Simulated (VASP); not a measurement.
# A VASP study of Gd (Gadolinium) (LDA + U): structure first, properties next, part 9 of 12

What structure does Gd (Gadolinium) take at this level, and what are its properties? The start is a cell from a database of measured crystal structures.

VASP 6.6.1, plane waves and PAW; the level of theory is named at each step.

Still holding for the runs below: The magnetic order is the lowest of the few collinear ones that converged above; longer or canted patterns were not tried. The k-mesh is coarse for a metal.

So far, moment of the cell, from the last line of the log (μB): step 2 (magnetic order: ferromagnetic) 15.5; step 8 (full relaxation (LDA + U)) 15.4; step 9 (second relaxation) 15.3. The relaxed cell has a = 3.503, c = 5.598 Å (conventional setting).

## Step 11: Bands along the symmetry lines (LDA + U)

Level of this step: LDA, DFT+U (Gd f 5 eV), spin-polarised from a ferromagnetic start; plane waves and PAW (Gd) (VASP).

Levels along the symmetry lines show where the bands peak and cross; KPOINTS_OPT computes them in the converged potential.

The input, INCAR:

```
SYSTEM = Gd
PREC = Accurate
ENCUT = 450
EDIFF = 1E-06
NELM = 150
ISMEAR = 1
SIGMA = 0.2
LREAL = .FALSE.
ALGO = Normal
GGA = CA
NBANDS = 40
ISPIN = 2
MAGMOM = 7.115 7.115
LDAU = .TRUE.
LDAUTYPE = 2
LDAUL = 3
LDAUU = 5
LDAUJ = 0
LDAUPRINT = 1
LASPH = .TRUE.
LMAXMIX = 6
AMIX = 0.2
BMIX = 1E-04
AMIX_MAG = 0.8
BMIX_MAG = 1E-04
LORBIT = 11
LWAVE = .FALSE.
LCHARG = .FALSE.
KPAR = 4
```

The input, POSCAR:

```
Gd
1.0
    3.5030593686      0.0000000000      0.0000000000
   -1.7515296843      3.0337384041      0.0000000000
    0.0000000000      0.0000000000      5.5976249190
Gd
2
Direct
    0.3333333333      0.6666666667      0.2500000000
    0.6666666667      0.3333333333      0.7500000000
```

The input, KPOINTS:

```
Automatic mesh
0
Gamma
7 7 4
0 0 0
```

The input, KPOINTS_OPT:

```
Line mode
16
Line-mode
Reciprocal
  0.00000000   0.00000000   0.00000000 GAMMA
  0.50000000   0.00000000   0.00000000 M

  0.50000000   0.00000000   0.00000000 M
  0.33333333   0.33333333   0.00000000 K

  0.33333333   0.33333333   0.00000000 K
  0.00000000   0.00000000   0.00000000 GAMMA

  0.00000000   0.00000000   0.00000000 GAMMA
  0.00000000   0.00000000   0.50000000 A

  0.00000000   0.00000000   0.50000000 A
  0.50000000   0.00000000   0.50000000 L

  0.50000000   0.00000000   0.50000000 L
  0.33333333   0.33333333   0.50000000 H

  0.33333333   0.33333333   0.50000000 H
  0.00000000   0.00000000   0.50000000 A

  0.50000000   0.00000000   0.50000000 L
  0.50000000   0.00000000   0.00000000 M

  0.33333333   0.33333333   0.00000000 K
  0.33333333   0.33333333   0.50000000 H
```

Potentials, in the order of the species: Gd (PBE family, release 64).

Run with:

```
$ mpirun -np 4 vasp_std
```

The log of the run:

```text
[... set-up lines as in an earlier step ...]
 entering main loop
       N       E                     dE             d eps       ncg     rms          rms(c)
DAV:   1     0.250523715987E+03    0.25052E+03   -0.99972E+03  6024   0.400E+03
DAV:   2     0.351175033480E+02   -0.21541E+03   -0.18173E+03  6072   0.463E+02
DAV:   3    -0.416595601135E+01   -0.39283E+02   -0.37540E+02  5896   0.129E+02
DAV:   4    -0.123677628669E+02   -0.82018E+01   -0.80981E+01  7392   0.490E+01
DAV:   5    -0.136139974262E+02   -0.12462E+01   -0.12425E+01  7352   0.161E+01    0.548E+01
DAV:   6    -0.219881008643E+02   -0.83741E+01   -0.68724E+00  5784   0.824E+01    0.367E+01
DAV:   7    -0.226828321242E+02   -0.69473E+00   -0.18864E+00  6888   0.158E+01    0.443E+01
DAV:   8    -0.227019026623E+02   -0.19071E-01   -0.21976E-01  6504   0.193E+00    0.538E+01
DAV:   9    -0.227068734732E+02   -0.49708E-02   -0.34450E-02  6632   0.146E+00    0.308E+01
DAV:  10    -0.227096785932E+02   -0.28051E-02   -0.41758E-02  6736   0.123E+00    0.421E+00
DAV:  11    -0.227126346846E+02   -0.29561E-02   -0.11403E-02  6544   0.127E+00    0.472E+00
DAV:  12    -0.227121935882E+02    0.44110E-03   -0.24374E-03  6816   0.496E-01    0.391E+00
DAV:  13    -0.227121497217E+02    0.43866E-04   -0.13302E-03  6880   0.137E-01    0.105E+00
DAV:  14    -0.227121108041E+02    0.38918E-04   -0.14263E-04  6960   0.912E-02    0.131E-01
DAV:  15    -0.227121067872E+02    0.40169E-05   -0.27112E-05  7104   0.363E-02    0.541E-02
DAV:  16    -0.227121069888E+02   -0.20162E-06   -0.17413E-06  4912   0.605E-03
   1 F= -.22712107E+02 E0= -.22711894E+02  d E =-.639976E-03  mag=    15.3484
 Start KPOINTS_OPT (optional k-point list driver)
k-point batch [1-24\144]
       N       E                     dE             ncg
DAV:   1    -0.300564140338E+04   -0.21943E+05     6064
DAV:   2    -0.789278697102E+04   -0.48871E+04     5760
DAV:   3    -0.877498343973E+04   -0.88220E+03     5432
DAV:   4    -0.893951126770E+04   -0.16453E+03     7328
DAV:   5    -0.895700938010E+04   -0.17498E+02     7136
DAV:   6    -0.895909374704E+04   -0.20844E+01     6880
DAV:   7    -0.895920421808E+04   -0.11047E+00     6288
DAV:   8    -0.895921751509E+04   -0.13297E-01     6808
DAV:   9    -0.895921808029E+04   -0.56520E-03     6136
DAV:  10    -0.895921814568E+04   -0.65393E-04     5744
DAV:  11    -0.895921814915E+04   -0.34715E-05     3800
DAV:  12    -0.895921814947E+04   -0.31215E-06     3088
[...]
k-point batch [121-144\144]
       N       E                     dE             ncg
DAV:   1    -0.311738114916E+04   -0.33864E+05     6088
DAV:   2    -0.793660045815E+04   -0.48192E+04     5912
DAV:   3    -0.879413805994E+04   -0.85754E+03     5336
DAV:   4    -0.895694340897E+04   -0.16281E+03     7136
DAV:   5    -0.897837831519E+04   -0.21435E+02     7272
DAV:   6    -0.898035859043E+04   -0.19803E+01     6864
DAV:   7    -0.898045896229E+04   -0.10037E+00     6408
DAV:   8    -0.898047085450E+04   -0.11892E-01     6800
DAV:   9    -0.898047135738E+04   -0.50288E-03     6128
DAV:  10    -0.898047142599E+04   -0.68616E-04     5744
DAV:  11    -0.898047142934E+04   -0.33520E-05     3832
DAV:  12    -0.898047142970E+04   -0.35900E-06     3176
```

It took 48 s on 4 MPI ranks of Intel Xeon 6975P-C (Granite Rapids), shared host; peak memory 0.99 GiB.

Parts of OUTCAR (step 11):

```text
   k-points           NKPTS =     24   k-points in BZ     NKDIM =     24   number of bands    NBANDS=     40

   NELECT =      36.0000    total number of electrons

atom =   1  type =  1  l = 3

 onsite density matrix

spin component  1

  0.9899  0.0000 -0.0000 -0.0000  0.0000 -0.0000  0.0000
  0.0000  0.9892 -0.0000  0.0000 -0.0000 -0.0000 -0.0000
 -0.0000 -0.0000  0.9887 -0.0000 -0.0000  0.0000  0.0000
 -0.0000  0.0000 -0.0000  0.9897 -0.0000 -0.0000 -0.0000
  0.0000 -0.0000 -0.0000 -0.0000  0.9887  0.0000 -0.0000
 -0.0000 -0.0000  0.0000 -0.0000  0.0000  0.9892  0.0000
  0.0000 -0.0000  0.0000 -0.0000 -0.0000  0.0000  0.9886

spin component  2

  0.0021  0.0000 -0.0000 -0.0000 -0.0000 -0.0000 -0.0000
  0.0000  0.0018  0.0000  0.0000  0.0000  0.0000 -0.0000
 -0.0000  0.0000  0.0010  0.0000  0.0000 -0.0000  0.0000
 -0.0000  0.0000  0.0000  0.0016 -0.0000 -0.0000  0.0000
 -0.0000  0.0000  0.0000 -0.0000  0.0010  0.0000 -0.0000
 -0.0000  0.0000 -0.0000 -0.0000  0.0000  0.0018 -0.0000
 -0.0000 -0.0000  0.0000  0.0000 -0.0000 -0.0000  0.0009

 occupancies and eigenvectors

  o =  0.0009  v =  0.0000  0.0000  0.0000  0.0000  0.0000  0.0000  0.0000 -0.0000  0.0000 -0.0000 -0.0000  0.0000 -0.0000  1.0000      0.0000  0.0000  0.0000  0.0000  0.0000  0.0000  0.0000  0.0000  0.0000  0.0000  0.0000  0.0000  0.0000  0.0000
  o =  0.0010  v =  0.0000  0.0000  0.0000  0.0000  0.0000  0.0000  0.0000  0.0000  0.0000  1.0000 -0.0000 -0.0001  0.0000  0.0000      0.0000  0.0000  0.0000  0.0000  0.0000  0.0000  0.0000  0.0000  0.0000  0.0000  0.0000  0.0000  0.0000  0.0000
  o =  0.0010  v =  0.0000  0.0000  0.0000  0.0000  0.0000  0.0000  0.0000 -0.0000 -0.0000 -0.0001 -0.0000 -1.0000  0.0000  0.0000      0.0000  0.0000  0.0000  0.0000  0.0000  0.0000  0.0000  0.0000  0.0000  0.0000  0.0000  0.0000  0.0000  0.0000
  o =  0.0016  v =  0.0000  0.0000  0.0000  0.0000  0.0000  0.0000  0.0000  0.0000 -0.0000  0.0000  1.0000 -0.0000  0.0000  0.0000      0.0000  0.0000  0.0000  0.0000  0.0000  0.0000  0.0000  0.0000  0.0000  0.0000  0.0000  0.0000  0.0000  0.0000
  o =  0.0018  v =  0.0000  0.0000  0.0000  0.0000  0.0000  0.0000  0.0000 -0.0000  0.9999 -0.0000  0.0000 -0.0000 -0.0125 -0.0000      0.0000  0.0000  0.0000  0.0000  0.0000  0.0000  0.0000  0.0000  0.0000  0.0000  0.0000  0.0000  0.0000  0.0000
  o =  0.0018  v =  0.0000  0.0000  0.0000  0.0000  0.0000  0.0000  0.0000 -0.0000 -0.0125  0.0000  0.0000 -0.0000 -0.9999 -0.0000      0.0000  0.0000  0.0000  0.0000  0.0000  0.0000  0.0000  0.0000  0.0000  0.0000  0.0000  0.0000  0.0000  0.0000
  o =  0.0021  v =  0.0000  0.0000  0.0000  0.0000  0.0000  0.0000  0.0000  1.0000  0.0000 -0.0000 -0.0000 -0.0000 -0.0000  0.0000      0.0000  0.0000  0.0000  0.0000  0.0000  0.0000  0.0000  0.0000  0.0000  0.0000  0.0000  0.0000  0.0000  0.0000
  o =  0.9886  v =  0.0000 -0.0000  0.0000  0.0000 -0.0000  0.0000 -1.0000  0.0000  0.0000  0.0000  0.0000  0.0000  0.0000  0.0000      0.0000  0.0000  0.0000  0.0000  0.0000  0.0000  0.0000  0.0000  0.0000  0.0000  0.0000  0.0000  0.0000  0.0000
  o =  0.9887  v =  0.0000 -0.0000  1.0000 -0.0000  0.0000 -0.0000  0.0000  0.0000  0.0000  0.0000  0.0000  0.0000  0.0000  0.0000      0.0000  0.0000  0.0000  0.0000  0.0000  0.0000  0.0000  0.0000  0.0000  0.0000  0.0000  0.0000  0.0000  0.0000
  o =  0.9887  v = -0.0000 -0.0000 -0.0000 -0.0000  1.0000  0.0000 -0.0000  0.0000  0.0000  0.0000  0.0000  0.0000  0.0000  0.0000      0.0000  0.0000  0.0000  0.0000  0.0000  0.0000  0.0000  0.0000  0.0000  0.0000  0.0000  0.0000  0.0000  0.0000
  o =  0.9892  v =  0.0000  0.0349  0.0000  0.0000 -0.0000  0.9994 -0.0000  0.0000  0.0000  0.0000  0.0000  0.0000  0.0000  0.0000      0.0000  0.0000  0.0000  0.0000  0.0000  0.0000  0.0000  0.0000  0.0000  0.0000  0.0000  0.0000  0.0000  0.0000
[...]
o =  0.0016  v =  0.0000  0.0000  0.0000  0.0000  0.0000  0.0000  0.0000  0.0000 -0.0000  0.0000  1.0000  0.0000  0.0000 -0.0000      0.0000  0.0000  0.0000  0.0000  0.0000  0.0000  0.0000  0.0000  0.0000  0.0000  0.0000  0.0000  0.0000  0.0000
  o =  0.0018  v =  0.0000  0.0000  0.0000  0.0000  0.0000  0.0000  0.0000 -0.0000  0.9993 -0.0000  0.0000  0.0000 -0.0367  0.0000      0.0000  0.0000  0.0000  0.0000  0.0000  0.0000  0.0000  0.0000  0.0000  0.0000  0.0000  0.0000  0.0000  0.0000
  o =  0.0018  v =  0.0000  0.0000  0.0000  0.0000  0.0000  0.0000  0.0000 -0.0000 -0.0367  0.0000  0.0000 -0.0000 -0.9993 -0.0000      0.0000  0.0000  0.0000  0.0000  0.0000  0.0000  0.0000  0.0000  0.0000  0.0000  0.0000  0.0000  0.0000  0.0000
  o =  0.0021  v =  0.0000  0.0000  0.0000  0.0000  0.0000  0.0000  0.0000  1.0000  0.0000 -0.0000 -0.0000 -0.0000 -0.0000 -0.0000      0.0000  0.0000  0.0000  0.0000  0.0000  0.0000  0.0000  0.0000  0.0000  0.0000  0.0000  0.0000  0.0000  0.0000
  o =  0.9886  v = -0.0000 -0.0000  0.0000 -0.0000  0.0000  0.0000  1.0000  0.0000  0.0000  0.0000  0.0000  0.0000  0.0000  0.0000      0.0000  0.0000  0.0000  0.0000  0.0000  0.0000  0.0000  0.0000  0.0000  0.0000  0.0000  0.0000  0.0000  0.0000
  o =  0.9887  v =  0.0000  0.0000  1.0000 -0.0000  0.0000 -0.0000 -0.0000  0.0000  0.0000  0.0000  0.0000  0.0000  0.0000  0.0000      0.0000  0.0000  0.0000  0.0000  0.0000  0.0000  0.0000  0.0000  0.0000  0.0000  0.0000  0.0000  0.0000  0.0000
  o =  0.9887  v =  0.0000 -0.0000  0.0000 -0.0000 -1.0000 -0.0000  0.0000  0.0000  0.0000  0.0000  0.0000  0.0000  0.0000  0.0000      0.0000  0.0000  0.0000  0.0000  0.0000  0.0000  0.0000  0.0000  0.0000  0.0000  0.0000  0.0000  0.0000  0.0000
  o =  0.9892  v = -0.0000  0.0094 -0.0000 -0.0000  0.0000 -1.0000  0.0000  0.0000  0.0000  0.0000  0.0000  0.0000  0.0000  0.0000      0.0000  0.0000  0.0000  0.0000  0.0000  0.0000  0.0000  0.0000  0.0000  0.0000  0.0000  0.0000  0.0000  0.0000
  o =  0.9892  v = -0.0000  1.0000 -0.0000  0.0000 -0.0000  0.0094  0.0000  0.0000  0.0000  0.0000  0.0000  0.0000  0.0000  0.0000      0.0000  0.0000  0.0000  0.0000  0.0000  0.0000  0.0000  0.0000  0.0000  0.0000  0.0000  0.0000  0.0000  0.0000
  o =  0.9897  v =  0.0000  0.0000 -0.0000 -1.0000  0.0000  0.0000 -0.0000  0.0000  0.0000  0.0000  0.0000  0.0000  0.0000  0.0000      0.0000  0.0000  0.0000  0.0000  0.0000  0.0000  0.0000  0.0000  0.0000  0.0000  0.0000  0.0000  0.0000  0.0000
  o =  0.9899  v =  1.0000  0.0000 -0.0000  0.0000  0.0000 -0.0000  0.0000  0.0000  0.0000  0.0000  0.0000  0.0000  0.0000  0.0000      0.0000  0.0000  0.0000  0.0000  0.0000  0.0000  0.0000  0.0000  0.0000  0.0000  0.0000  0.0000  0.0000  0.0000

 E-fermi :   3.2613

 spin component 1
 k-point     1 :       0.0000    0.0000    0.0000
  band No.  band energies     occupation
    ...
     20      -3.9455      1.00000
     21      -3.9169      1.00000
     22      -3.9113      1.00000
     23      -1.9149      1.00000
     24       0.5964      1.00000
     25       4.5493     -0.00000
     26       4.5493     -0.00000
     27       4.7080     -0.00000
     28       4.7928     -0.00000
     29       5.2567     -0.00000
    ...

 k-point     2 :       0.1429   -0.0000    0.0000
  band No.  band energies     occupation
    ...
     20      -3.9550      1.00000
     21      -3.9357      1.00000
     22      -3.9249      1.00000
     23      -1.3825      1.00000
     24       1.0986      1.00000
     25       3.7099     -0.00338
     26       3.9389     -0.00001
     27       4.7551     -0.00000
     28       5.0821     -0.00000
     29       5.3898     -0.00000
    ...

  Total       -0.0480510     -0.0480510     -0.0510250      0.0000000      0.0000000      0.0000000
  in kB       -1.2941468     -1.2941468     -1.3742445      0.0000000      0.0000000      0.0000000
  external PRESSURE =      -1.3208460 kB  Pullay stress =       0.0000000 kB

 POSITION                                       TOTAL-FORCE (eV/Angst)
 -----------------------------------------------------------------------------------
     -0.00000      2.02249      1.39941        -0.000000     -0.000000      0.000000
      1.75153      1.01125      4.19822         0.000000      0.000000      0.000000
 -----------------------------------------------------------------------------------
    total drift:                               -0.000000      0.000000     -0.000000

  FREE ENERGIE OF THE ION-ELECTRON SYSTEM (eV)
  ---------------------------------------------------
  free  energy   TOTEN  =       -22.7121069888 eV

  energy  without entropy=      -22.7114670130  energy(sigma->0) =      -22.71189366

[... 10 parts as in an earlier step ...]

[... 12 further parts left out ...]
```

Spin-orbit coupling is off here; with elements this heavy it splits and shifts levels by tenths of an eV or more.

This step gave:

```
SCF cycles : 16
bands      : 40
pressure   : -0.1321 GPa
```

Spin up. Electronic bands along the path, in eV, zero at the Fermi level; # counts the bands kept:

```
          point    #15    #16    #17    #18   #19   #20   #21   #22
              Γ  -5.18  -2.67   1.29   1.29  1.45  1.53  2.00  2.00
0.47 of the way  -3.88  -1.65  -0.21  -0.01  1.09  1.74  1.79  2.67
              M  -2.18  -2.06  -1.58   0.25  1.00  1.21  1.88  5.60
0.47 of the way  -1.73  -1.55  -1.55  -0.07  0.77  1.09  1.99  4.93
              K  -1.55  -0.91  -0.91  -0.54  0.73  0.73  2.23  4.86
0.47 of the way  -3.06  -1.05  -0.75  -0.59  0.93  1.03  1.88  2.97
              Γ  -5.18  -2.67   1.29   1.29  1.45  1.53  2.00  2.00
0.47 of the way  -4.75  -2.75   0.89   1.11  1.13  1.13  1.69  1.69
              A  -3.56  -3.56   0.48   0.48  1.20  1.20  1.20  1.20
0.53 of the way  -2.45  -2.45  -0.33  -0.33  0.88  0.88  2.32  2.32
              L  -2.41  -2.41  -0.60  -0.60  1.93  1.93  2.69  2.69
0.47 of the way  -1.97  -1.97  -0.34  -0.34  0.83  0.83  2.78  2.78
              H  -1.06  -1.06  -0.70  -0.70  0.41  0.41  2.50  2.50
0.47 of the way  -2.12  -2.12  -0.29  -0.29  0.54  0.54  2.31  2.31
              A  -3.56  -3.56   0.48   0.48  1.20  1.20  1.20  1.20
      jump to L  -2.41  -2.41  -0.60  -0.60  1.93  1.93  2.69  2.69
0.47 of the way  -2.60  -1.99  -0.71  -0.65  1.50  1.53  2.11  4.40
              M  -2.18  -2.06  -1.58   0.25  1.00  1.21  1.88  5.60
      jump to K  -1.55  -0.91  -0.91  -0.54  0.73  0.73  2.23  4.86
0.47 of the way  -1.28  -0.97  -0.97  -0.52  0.55  0.55  2.18  4.00
              H  -1.06  -1.06  -0.70  -0.70  0.41  0.41  2.50  2.50
```

Spin down. The electronic bands at the labelled points (eV, zero at the Fermi level; # counts the bands kept):

| point | #1 | #2 | #3 | #4 | #5 | #6 |
| --- | --- | --- | --- | --- | --- | --- |
| Γ | -4.38 | -1.80 | 1.98 | 2.05 | 2.12 | 2.12 |
| 0.47 of the way | -3.02 | -0.76 | 0.56 | 0.73 | 1.65 | 1.99 |
| M | -1.28 | -1.24 | -0.80 | 1.15 | 1.90 | 1.96 |
| 0.47 of the way | -0.80 | -0.79 | -0.70 | 0.87 | 1.55 | 1.79 |
| K | -0.85 | 0.12 | 0.12 | 0.30 | 1.48 | 1.48 |
| 0.47 of the way | -2.16 | -0.11 | 0.03 | 0.17 | 1.51 | 1.57 |
| Γ | -4.38 | -1.80 | 1.98 | 2.05 | 2.12 | 2.12 |
| 0.47 of the way | -3.93 | -1.88 | 1.54 | 1.79 | 2.10 | 2.10 |
| A | -2.69 | -2.69 | 1.20 | 1.20 | 2.18 | 2.18 |
| 0.53 of the way | -1.60 | -1.60 | 0.48 | 0.48 | 1.55 | 1.55 |
| L | -1.62 | -1.62 | 0.28 | 0.28 | 2.08 | 2.08 |
| 0.47 of the way | -1.18 | -1.18 | 0.50 | 0.50 | 1.47 | 1.47 |
| H | -0.28 | -0.28 | 0.02 | 0.02 | 1.34 | 1.34 |
| 0.47 of the way | -1.28 | -1.28 | 0.52 | 0.52 | 1.26 | 1.26 |
| A | -2.69 | -2.69 | 1.20 | 1.20 | 2.18 | 2.18 |
| jump to L | -1.62 | -1.62 | 0.28 | 0.28 | 2.08 | 2.08 |
| 0.47 of the way | -1.78 | -1.20 | 0.19 | 0.25 | 1.85 | 2.22 |
| M | -1.28 | -1.24 | -0.80 | 1.15 | 1.90 | 1.96 |
| jump to K | -0.85 | 0.12 | 0.12 | 0.30 | 1.48 | 1.48 |
| 0.47 of the way | -0.59 | -0.06 | -0.06 | 0.29 | 1.39 | 1.39 |
| H | -0.28 | -0.28 | 0.02 | 0.02 | 1.34 | 1.34 |

There is no gap at this level.

[end of part 9 of 12]

[Lines on the potential files, build, host, timing and source positions are cut from VASP's logs without a mark.]

[Logs are printed without paths, hosts, clocks, repeated set-up lines and the standing remarks that a program may print on its own settings, such as how far it seeks lower states.]

[Hosts, paths, dates, database ids (printed as entryN), source tags and the programs' standing remarks are cut or masked in the printed files.]

[A measured line is paired with the nearest computed mode of its activity, which favours agreement.]

[In band tables of VASP the shares of atoms and orbitals are scaled to a sum of 1 inside the atoms' spheres.]
